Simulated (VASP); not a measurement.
# A VASP study of SrTiO3 (Tausonite) (PBEsol): structure first, properties next, part 2 of 10

Aim: relax SrTiO3 (Tausonite) with PBEsol, compute its properties on that cell and hold them against experiment. Left out of this account: 1 further run (relaxation: it shows nothing beyond the runs told). The start is a cell from a database of measured crystal structures.

VASP 6.6.1, plane waves and PAW; the level of theory is named at each step.

So far, gap on the k-mesh (eV): step 2 (full relaxation (PBEsol)) 1.81.

## 3. Density, ELF and potential (PBEsol)

Level of this step: PBEsol; plane waves and PAW (Sr_sv, Ti_sv, O) (VASP).

A single point on the relaxed cell gives a clean self-consistent state, with density, ELF and potential written out.

Input file INCAR:

```
SYSTEM = SrTiO3
PREC = Accurate
ENCUT = 520
EDIFF = 1E-06
NELM = 100
ISMEAR = 0
SIGMA = 0.05
LREAL = .FALSE.
ALGO = Normal
GGA = PS
NBANDS = 26
LASPH = .TRUE.
LORBIT = 11
LWAVE = .FALSE.
LCHARG = .TRUE.
ISIF = 2
LELF = .TRUE.
LVHAR = .TRUE.
```

Input file POSCAR:

```
SrTiO3
1.0
    3.8959389830      0.0000000000      0.0000000000
    0.0000000000      3.8959389830      0.0000000000
    0.0000000000      0.0000000000      3.8959389830
Sr Ti O
1 1 3
Direct
    0.5000000000      0.5000000000      0.5000000000
    0.0000000000      0.0000000000      0.0000000000
    0.5000000000      0.0000000000      0.0000000000
    0.0000000000      0.5000000000      0.0000000000
    0.0000000000      0.0000000000      0.5000000000
```

Input file KPOINTS:

```
Automatic mesh
0
Gamma
6 6 6
0 0 0
```

Potentials, in the order of the species: Sr_sv, Ti_sv and O (PBE family, release 64).

On the command line:

```sh
$ mpirun -np 4 vasp_std
```

Log:

```text
[banner, memory and clock lines left out]
running    4 mpi-ranks, on    1 nodes
 distrk:  each k-point on    4 cores,    1 groups
 distr:  one band on    1 cores,    4 groups

 POSCAR found type information on POSCAR SrTiO
 POSCAR found :  3 types and       5 ions
 [... a notice as in an earlier step ...]

 LDA part: xc-table for (Slater+PW92), standard interpolation
|                                                                             |
|           W    W    AA    RRRRR   N    N  II  N    N   GGGG   !!!           |
|           W    W   A  A   R    R  NN   N  II  NN   N  G    G  !!!           |
|           W    W  A    A  R    R  N N  N  II  N N  N  G       !!!           |
|           W WW W  AAAAAA  RRRRR   N  N N  II  N  N N  G  GGG   !            |
|           WW  WW  A    A  R   R   N   NN  II  N   NN  G    G                |
|           W    W  A    A  R    R  N    N  II  N    N   GGGG   !!!           |
|                                                                             |
|     The number of bands has been changed from the values supplied in        |
|     The orbitals not found in the WAVECAR file will be initialized with     |
|     random numbers, which is usually adequate. For correlated               |
|     calculations, however, you should redo the groundstate calculation.     |
|     I found NBANDS = 26. Now, NBANDS = 28.                                  |
|                                                                             |

 POSCAR, INCAR and KPOINTS ok, starting setup
 FFT: planning ... GRIDC
 FFT: planning ... GRID_SOFT
 FFT: planning ... GRID
 WAVECAR not read
 entering main loop
       N       E                     dE             d eps       ncg     rms          rms(c)
DAV:   1     0.420708224586E+03    0.42071E+03   -0.20883E+04  1120   0.155E+03
DAV:   2    -0.110542218616E+02   -0.43176E+03   -0.41267E+03  1328   0.427E+02
DAV:   3    -0.492834648325E+02   -0.38229E+02   -0.37835E+02  1276   0.130E+02
DAV:   4    -0.515816739184E+02   -0.22982E+01   -0.22935E+01  1892   0.264E+01
DAV:   5    -0.516274584842E+02   -0.45785E-01   -0.45770E-01  1420   0.316E+00    0.271E+01
DAV:   6    -0.421015074220E+02    0.95260E+01   -0.48407E+01  1572   0.634E+01    0.154E+01
DAV:   7    -0.421020661292E+02   -0.55871E-03   -0.69207E+00  1404   0.195E+01    0.113E+01
DAV:   8    -0.421381984086E+02   -0.36132E-01   -0.17204E+00  1336   0.138E+01    0.333E+00
DAV:   9    -0.420260500857E+02    0.11215E+00   -0.42141E-01  1312   0.665E+00    0.119E+00
DAV:  10    -0.420231702053E+02    0.28799E-02   -0.10124E-01  1380   0.208E+00    0.815E-01
DAV:  11    -0.420158961875E+02    0.72740E-02   -0.30115E-02  1620   0.174E+00    0.159E-01
DAV:  12    -0.420158655255E+02    0.30662E-04   -0.21252E-03  1296   0.526E-01    0.102E-01
DAV:  13    -0.420158806505E+02   -0.15125E-04   -0.62292E-04  1620   0.188E-01    0.582E-02
DAV:  14    -0.420158736441E+02    0.70064E-05   -0.39244E-05  1408   0.503E-02    0.299E-02
DAV:  15    -0.420158674627E+02    0.61814E-05   -0.15360E-05  1592   0.328E-02    0.156E-02
DAV:  16    -0.420158669128E+02    0.54990E-06   -0.10928E-05  1276   0.237E-02    0.218E-03
DAV:  17    -0.420158669164E+02   -0.35802E-08   -0.58618E-07   676   0.699E-03
   1 F= -.42015867E+02 E0= -.42015867E+02  d E =-.186927E-26
```

Elapsed: 23 s, on 4 MPI ranks of AMD EPYC 7R43, shared host; peak memory 0.37 GiB; 58 s of CPU time.

From OUTCAR (step 3):

```text
  LATTYP: Found a simple cubic cell.
 ALAT       =     3.8959389830

The static configuration has the point symmetry O_h .

 Found     20 irreducible k-points:

   k-points           NKPTS =     20   k-points in BZ     NKDIM =     20   number of bands    NBANDS=     28

   ENCUT  =  520.0 eV  38.22 Ry    6.18 a.u.   7.24  7.24  7.24*2*pi/ulx,y,z

   NELECT =      40.0000    total number of electrons

 E-fermi :   4.4497

 k-point     1 :       0.0000    0.0000    0.0000
  band No.  band energies     occupation
    ...
     16       2.8845      2.00000
     17       2.8845      2.00000
     18       3.7285      2.00000
     19       3.7285      2.00000
     20       3.7285      2.00000
     21       5.8957      0.00000
     22       5.8957      0.00000
     23       5.8957      0.00000
     24       8.4658      0.00000
     25       8.4658      0.00000
    ...

 k-point     2 :       0.1667    0.0000    0.0000
  band No.  band energies     occupation
    ...
     16       2.5317      2.00000
     17       2.6401      2.00000
     18       2.9547      2.00000
     19       3.5756      2.00000
     20       3.5756      2.00000
     21       5.9392      0.00000
     22       6.4938      0.00000
     23       6.4938      0.00000
     24       8.4742      0.00000
     25       9.2113      0.00000
    ...

  Total       -0.0086910     -0.0086910     -0.0086910     -0.0000000     -0.0000000      0.0000000
  in kB       -0.2354753     -0.2354753     -0.2354753     -0.0000000     -0.0000000      0.0000000
  external PRESSURE =      -0.2354753 kB  Pullay stress =       0.0000000 kB

  energy-cutoff  :      520.00
  volume of cell :       59.13
      direct lattice vectors                 reciprocal lattice vectors
     3.895938983  0.000000000  0.000000000     0.256677531  0.000000000  0.000000000
     0.000000000  3.895938983  0.000000000     0.000000000  0.256677531  0.000000000
     0.000000000  0.000000000  3.895938983     0.000000000  0.000000000  0.256677531

 POSITION                                       TOTAL-FORCE (eV/Angst)
 -----------------------------------------------------------------------------------
      1.94797      1.94797      1.94797         0.000000      0.000000      0.000000
      0.00000      0.00000      0.00000         0.000000      0.000000      0.000000
      1.94797      0.00000      0.00000         0.000000      0.000000      0.000000
      0.00000      1.94797      0.00000         0.000000      0.000000      0.000000
      0.00000      0.00000      1.94797         0.000000      0.000000      0.000000
 -----------------------------------------------------------------------------------
    total drift:                                0.000000     -0.000000      0.000000

  FREE ENERGIE OF THE ION-ELECTRON SYSTEM (eV)
  ---------------------------------------------------
  free  energy   TOTEN  =       -42.0158669164 eV

  energy  without entropy=      -42.0158669164  energy(sigma->0) =      -42.01586692

 total charge
# of ion       s       p       d       tot
------------------------------------------
    1        1.997   5.762   0.208   7.967
    2        2.236   6.332   1.782  10.349
    3        1.560   3.475   0.000   5.035
    4        1.560   3.475   0.000   5.035
    5        1.560   3.475   0.000   5.035
--------------------------------------------------
tot          8.913  22.519   1.990  33.421

[... 3 parts as in an earlier step ...]

[... 6 further parts left out ...]
```

This step gave:

| Quantity | Value |
| --- | --- |
| SCF cycles | 17 |
| bands | 28 |
| Fermi energy | 4.450 eV |
| pressure | -0.02355 GPa |

Valence electrons inside each PAW sphere by angular momentum. Sphere charges, by row:

```tsv
atom	s (e)	p (e)	d (e)	tot (e)
Sr1	1.997	5.762	0.208	7.967
Ti2	2.236	6.332	1.782	10.35
O3	1.56	3.475	0	5.035
O4	1.56	3.475	0	5.035
O5	1.56	3.475	0	5.035
```

ELF in the ac plane at fractional y = 0.000, with atoms of Ti and O within 0.2 Å of it. It is the smooth field of the valence electrons, not physical close to the nuclei.

Values, 14 rows by 14 columns, each cell a mean:
```
0.93 0.83 0.43 0.21 0.54 0.81 0.70 0.59 0.74 0.78 0.40 0.23 0.58 0.87
0.67 0.53 0.25 0.14 0.46 0.79 0.81 0.80 0.81 0.72 0.33 0.15 0.34 0.58
0.27 0.22 0.12 0.09 0.26 0.58 0.72 0.76 0.70 0.49 0.19 0.09 0.15 0.23
0.42 0.39 0.28 0.15 0.12 0.25 0.42 0.48 0.38 0.19 0.11 0.19 0.33 0.40
0.78 0.77 0.67 0.40 0.14 0.08 0.12 0.15 0.11 0.08 0.19 0.49 0.72 0.78
0.66 0.77 0.80 0.63 0.28 0.06 0.03 0.03 0.03 0.11 0.38 0.70 0.81 0.74
0.40 0.66 0.81 0.70 0.37 0.08 0.03 0.02 0.03 0.15 0.48 0.76 0.80 0.59
0.59 0.74 0.81 0.66 0.31 0.07 0.03 0.03 0.03 0.12 0.42 0.72 0.81 0.70
0.80 0.82 0.75 0.49 0.18 0.06 0.07 0.08 0.06 0.08 0.25 0.58 0.79 0.81
0.56 0.53 0.40 0.21 0.11 0.18 0.31 0.37 0.28 0.14 0.12 0.26 0.46 0.54
0.24 0.20 0.12 0.09 0.21 0.49 0.66 0.70 0.63 0.40 0.15 0.09 0.14 0.21
0.51 0.39 0.19 0.12 0.40 0.75 0.81 0.81 0.80 0.67 0.28 0.12 0.25 0.43
0.91 0.78 0.39 0.20 0.53 0.82 0.74 0.66 0.77 0.77 0.39 0.22 0.53 0.83
0.98 0.91 0.51 0.24 0.56 0.80 0.59 0.40 0.66 0.78 0.42 0.27 0.67 0.93
```
Columns run along a (3.9 Å), rows up along c (3.9 Å). Atoms in or near the plane, at fractional coordinates: Ti at (0.00, 0.00), O at (0.50, 0.00), O at (0.00, 0.50).

Electrostatic potential energy in the ac plane at fractional y = 0.000, with atoms of Ti and O within 0.2 Å of it. With pseudopotentials it is smooth inside the atoms' cores, unlike the true potential.

Ten even steps from '_' (-60 eV) to '@' (4 eV), each cell a mean:
```
____--**%%++::..::##%%++..__
..::++%%@@%%++==**%%@@##--..
++**##@@@@@@@@@@@@@@@@%%##++
%%%%@@@@@@@@@@@@@@@@@@@@@@%%
**##@@@@@@@@@@@@@@@@@@@@%%##
..--%%@@@@@@@@@@@@@@@@@@**::
::..**@@@@@@@@@@@@@@@@@@==..
..::##@@@@@@@@@@@@@@@@@@++::
==**@@@@@@@@@@@@@@@@@@@@%%++
%%%%@@@@@@@@@@@@@@@@@@@@@@%%
**##%%@@@@@@@@@@@@@@@@@@%%**
::--**%%@@@@##**%%@@@@##++--
____--##%%**::..--##%%**::__
____::**%%==..::..**%%++..__
```
Columns run along a (3.9 Å; values clipped at the 3rd and 97th percentile), rows up along c (3.9 Å). Atoms in or near the plane, at fractional coordinates: Ti at (0.00, 0.00), O at (0.50, 0.00), O at (0.00, 0.50).

Valence density in the ac plane at fractional y = 0.000, with atoms of Ti and O within 0.2 Å of it. It is the smooth field of the valence electrons, not physical close to the nuclei.

Values in e/Å³, 14 rows by 14 columns, each cell a mean:
```
11  7  3  1  1  2  5  6  4  2  1  1  4  8
 5  3  1  0  1  1  2  3  2  1  0  1  2  4
 1  1  0  0  0  0  1  1  1  0  0  0  1  1
 1  1  0  0  0  0  0  0  0  0  0  0  0  1
 2  2  1  0  0  0  0  0  0  0  0  0  1  2
 5  4  1  0  0  0  0  0  0  0  0  1  2  4
 8  5  2  1  0  0  0  0  0  0  0  1  3  6
 6  4  2  0  0  0  0  0  0  0  0  1  2  5
 3  2  1  0  0  0  0  0  0  0  0  0  1  2
 1  1  0  0  0  0  0  0  0  0  0  0  1  1
 1  1  0  0  0  0  0  1  0  0  0  0  0  1
 3  2  1  0  0  1  2  2  1  1  0  0  1  3
 9  6  2  1  1  2  4  5  4  2  1  1  3  7
14  9  3  1  1  3  6  8  5  2  1  1  5 11
```
Columns run along a (3.9 Å), rows up along c (3.9 Å). Atoms in or near the plane, at fractional coordinates: Ti at (0.00, 0.00), O at (0.50, 0.00), O at (0.00, 0.50).

In this run the pressure is -0.02 GPa, small enough to go on.

## 4. Bands along the symmetry lines (PBEsol)

The mesh alone shows little of the dispersion and can miss band extrema, so KPOINTS_OPT adds a path through the symmetry points after the self-consistent cycle.

Input file INCAR:

```
SYSTEM = SrTiO3
PREC = Accurate
ENCUT = 520
EDIFF = 1E-06
NELM = 100
ISMEAR = 0
SIGMA = 0.05
LREAL = .FALSE.
ALGO = Normal
GGA = PS
NBANDS = 35
LASPH = .TRUE.
LORBIT = 11
LWAVE = .FALSE.
LCHARG = .FALSE.
KPAR = 4
```

POSCAR is that of step 3.

KPOINTS is that of step 3.

Input file KPOINTS_OPT:

```
Line mode
16
Line-mode
Reciprocal
  0.00000000   0.00000000   0.00000000 GAMMA
  0.00000000   0.50000000   0.00000000 X

  0.00000000   0.50000000   0.00000000 X
  0.50000000   0.50000000   0.00000000 M

  0.50000000   0.50000000   0.00000000 M
  0.00000000   0.00000000   0.00000000 GAMMA

  0.00000000   0.00000000   0.00000000 GAMMA
  0.50000000   0.50000000   0.50000000 R

  0.50000000   0.50000000   0.50000000 R
  0.00000000   0.50000000   0.00000000 X

  0.50000000   0.50000000   0.00000000 M
  0.50000000   0.50000000   0.50000000 R
```

On the command line:

```sh
$ mpirun -np 4 vasp_std
```

Log:

```text
[banner, memory and clock lines left out]
running    4 mpi-ranks, on    1 nodes
 distrk:  each k-point on    1 cores,    4 groups
 distr:  one band on    1 cores,    1 groups

 POSCAR found type information on POSCAR SrTiO
 POSCAR found :  3 types and       5 ions
 [... a notice as in an earlier step ...]

 LDA part: xc-table for (Slater+PW92), standard interpolation
 POSCAR, INCAR and KPOINTS ok, starting setup
 FFT: planning ... GRIDC
 FFT: planning ... GRID_SOFT
 FFT: planning ... GRID
 WAVECAR not read
 entering main loop
       N       E                     dE             d eps       ncg     rms          rms(c)
DAV:   1     0.385625075518E+03    0.38563E+03   -0.19625E+04  1400   0.123E+03
DAV:   2    -0.135439965274E+02   -0.39917E+03   -0.37167E+03  1529   0.360E+02
DAV:   3    -0.494539372488E+02   -0.35910E+02   -0.35274E+02  1734   0.110E+02
DAV:   4    -0.516058470079E+02   -0.21519E+01   -0.21422E+01  2093   0.211E+01
DAV:   5    -0.516277827846E+02   -0.21936E-01   -0.21926E-01  1719   0.218E+00    0.271E+01
DAV:   6    -0.423710200401E+02    0.92568E+01   -0.26000E+01  1740   0.507E+01    0.155E+01
DAV:   7    -0.421218352531E+02    0.24918E+00   -0.43785E+00  1606   0.162E+01    0.111E+01
DAV:   8    -0.422704162791E+02   -0.14858E+00   -0.17278E+00  1660   0.131E+01    0.497E+00
DAV:   9    -0.420293071028E+02    0.24111E+00   -0.56383E-01  1581   0.685E+00    0.144E+00
DAV:  10    -0.420214481869E+02    0.78589E-02   -0.24927E-02  1789   0.115E+00    0.772E-01
DAV:  11    -0.420158504343E+02    0.55978E-02   -0.14523E-02  1683   0.125E+00    0.150E-01
DAV:  12    -0.420158664335E+02   -0.15999E-04   -0.76767E-04  1628   0.188E-01    0.660E-02
DAV:  13    -0.420158725410E+02   -0.61075E-05   -0.14086E-04  2075   0.802E-02    0.372E-02
DAV:  14    -0.420158672225E+02    0.53185E-05   -0.23038E-05  1793   0.487E-02    0.690E-03
DAV:  15    -0.420158670497E+02    0.17282E-06   -0.20691E-06  1500   0.864E-03
   1 F= -.42015867E+02 E0= -.42015867E+02  d E =-.616228E-22
 Start KPOINTS_OPT (optional k-point list driver)
k-point batch [1-20\96]
       N       E                     dE             ncg
DAV:   1    -0.642763434704E+03   -0.11749E+05     1403
DAV:   2    -0.794383687336E+04   -0.73011E+04     1547
DAV:   3    -0.863101333585E+04   -0.68718E+03     1750
DAV:   4    -0.866036331273E+04   -0.29350E+02     2048
DAV:   5    -0.866118798576E+04   -0.82467E+00     1773
DAV:   6    -0.866119330638E+04   -0.53206E-02     1838
DAV:   7    -0.866119338549E+04   -0.79106E-04     1740
DAV:   8    -0.866119338650E+04   -0.10092E-05     1267
DAV:   9    -0.866119338657E+04   -0.74018E-07     1175
[...]
k-point batch [81-96\96]
       N       E                     dE             ncg
DAV:   1     0.362552941284E+04   -0.23495E+05     1120
DAV:   2    -0.249954822437E+04   -0.61251E+04     1224
DAV:   3    -0.309100678937E+04   -0.59146E+03     1524
DAV:   4    -0.311880391940E+04   -0.27797E+02     1545
DAV:   5    -0.311936801590E+04   -0.56410E+00     1418
DAV:   6    -0.311937647382E+04   -0.84579E-02     1545
DAV:   7    -0.311937662287E+04   -0.14905E-03     1402
DAV:   8    -0.311937662569E+04   -0.28234E-05     1004
DAV:   9    -0.311937662584E+04   -0.14470E-06      911
```

Wall time 65 s (4 MPI ranks); peak memory 0.72 GiB; 2.9 min of CPU time.

From OUTCAR (step 4):

```text
The static configuration has the point symmetry O_h .

 Found     20 irreducible k-points:

   k-points           NKPTS =     20   k-points in BZ     NKDIM =     20   number of bands    NBANDS=     35

   NELECT =      40.0000    total number of electrons

 E-fermi :   4.4121

 k-point     1 :       0.0000    0.0000    0.0000
  band No.  band energies     occupation
    ...
     16       2.8843      2.00000
     17       2.8843      2.00000
     18       3.7284      2.00000
     19       3.7284      2.00000
     20       3.7284      2.00000
     21       5.8954      0.00000
     22       5.8954      0.00000
     23       5.8954      0.00000
     24       8.4655      0.00000
     25       8.4655      0.00000
    ...

 k-point     2 :       0.1667    0.0000    0.0000
  band No.  band energies     occupation
    ...
     16       2.5315      2.00000
     17       2.6399      2.00000
     18       2.9546      2.00000
     19       3.5755      2.00000
     20       3.5755      2.00000
     21       5.9389      0.00000
     22       6.4935      0.00000
     23       6.4935      0.00000
     24       8.4738      0.00000
     25       9.2110      0.00000
    ...

  Total       -0.0010058     -0.0010058     -0.0010058      0.0000000     -0.0000000      0.0000000
  in kB       -0.0272518     -0.0272518     -0.0272518      0.0000000     -0.0000000      0.0000000
  external PRESSURE =      -0.0272518 kB  Pullay stress =       0.0000000 kB

 POSITION                                       TOTAL-FORCE (eV/Angst)
 -----------------------------------------------------------------------------------
      1.94797      1.94797      1.94797         0.000000      0.000000      0.000000
      0.00000      0.00000      0.00000         0.000000      0.000000      0.000000
      1.94797      0.00000      0.00000         0.000000      0.000000      0.000000
      0.00000      1.94797      0.00000         0.000000      0.000000      0.000000
      0.00000      0.00000      1.94797         0.000000      0.000000      0.000000
 -----------------------------------------------------------------------------------
    total drift:                               -0.000000     -0.000000      0.000000

  FREE ENERGIE OF THE ION-ELECTRON SYSTEM (eV)
  ---------------------------------------------------
  free  energy   TOTEN  =       -42.0158670497 eV

  energy  without entropy=      -42.0158670497  energy(sigma->0) =      -42.01586705

 total charge
# of ion       s       p       d       tot
------------------------------------------
    1        1.997   5.762   0.208   7.967
    2        2.236   6.332   1.782  10.349
    3        1.560   3.475   0.000   5.035
    4        1.560   3.475   0.000   5.035
    5        1.560   3.475   0.000   5.035
--------------------------------------------------
tot          8.913  22.519   1.990  33.422

[... 7 parts as in an earlier step ...]

[... 5 further parts left out ...]
```

Numbers from this step:

```
SCF cycles                        : 15
bands                             : 35
Fermi energy                      : 4.412 eV
pressure                          : -0.002725 GPa
least gap on mesh and path        : 1.812 eV
least direct gap on mesh and path : 2.167 eV
```

The electronic bands at the labelled points (eV, zero at the valence-band top; v1 is the highest filled band, c1 the lowest empty one):

```tsv
point	v4	v3	v2	v1	c1	c2	c3	c4
Γ	-1.20	-0.35	-0.35	-0.35	1.81	1.81	1.81	4.38
0.47 of the way	-1.62	-1.60	-0.58	-0.58	1.89	2.81	2.81	4.39
X	-2.41	-2.05	-0.74	-0.74	1.99	3.81	3.81	4.40
0.47 of the way	-1.97	-1.46	-1.29	-0.75	2.89	3.82	3.90	5.11
M	-1.74	-1.60	-1.60	-0.10	3.82	3.82	4.27	5.37
0.53 of the way	-1.69	-1.35	-1.01	-0.80	2.77	2.92	3.17	4.97
Γ	-1.20	-0.35	-0.35	-0.35	1.81	1.81	1.81	4.38
0.47 of the way	-2.64	-0.98	-0.98	-0.70	3.22	3.29	3.29	6.38
R	-3.80	0.00	0.00	0.00	4.51	4.51	4.51	6.89
0.47 of the way	-2.93	-0.91	-0.75	-0.46	3.61	4.04	4.07	6.72
X	-2.41	-2.05	-0.74	-0.74	1.99	3.81	3.81	4.40
jump to M	-1.74	-1.60	-1.60	-0.10	3.82	3.82	4.27	5.37
0.53 of the way	-3.32	-0.61	-0.61	-0.04	4.14	4.14	4.40	6.89
R	-3.80	0.00	0.00	0.00	4.51	4.51	4.51	6.89
```

Of the projections kept (Sr, Ti, O), the largest for each band there; the rest of the weight can lie on other orbitals:

```tsv
point	v4	v3	v2	v1	c1	c2	c3	c4
Γ	O 1.00	O 0.95	O 0.95	O 0.95	Ti 0.97	Ti 0.97	Ti 0.97	Ti 0.95
X	O 0.73	O 0.91	O 0.93	O 0.93	Ti 1.00	Ti 0.80	Ti 0.80	Ti 0.95
M	O 0.84	O 0.93	O 0.93	O 0.98	Ti 0.81	Ti 0.81	Ti 0.87	Ti 0.88
Γ	O 1.00	O 0.95	O 0.95	O 0.95	Ti 0.97	Ti 0.97	Ti 0.97	Ti 0.95
R	O 0.67	O 1.00	O 1.00	O 1.00	Ti 0.85	Ti 0.85	Ti 0.85	Sr 0.85
X	O 0.73	O 0.91	O 0.93	O 0.93	Ti 1.00	Ti 0.80	Ti 0.80	Ti 0.95
```

The path finds the gap of the mesh within 0.02 eV, so the mesh comes close to both band edges.

(Continued in part 3 of 10.)

[Lines on the potential files, build, host, timing and source positions are cut from VASP's logs without a mark.]

[Logs are printed without paths, hosts, clocks, repeated set-up lines and the standing remarks that a program may print on its own settings, such as how far it seeks lower states.]

[Hosts, paths, dates, database ids (printed as entryN), source tags and the programs' standing remarks are cut or masked in the printed files.]

[A measured line is paired with the nearest computed mode of its activity, which favours agreement.]

[In band tables of VASP the shares of atoms and orbitals are scaled to a sum of 1 inside the atoms' spheres.]
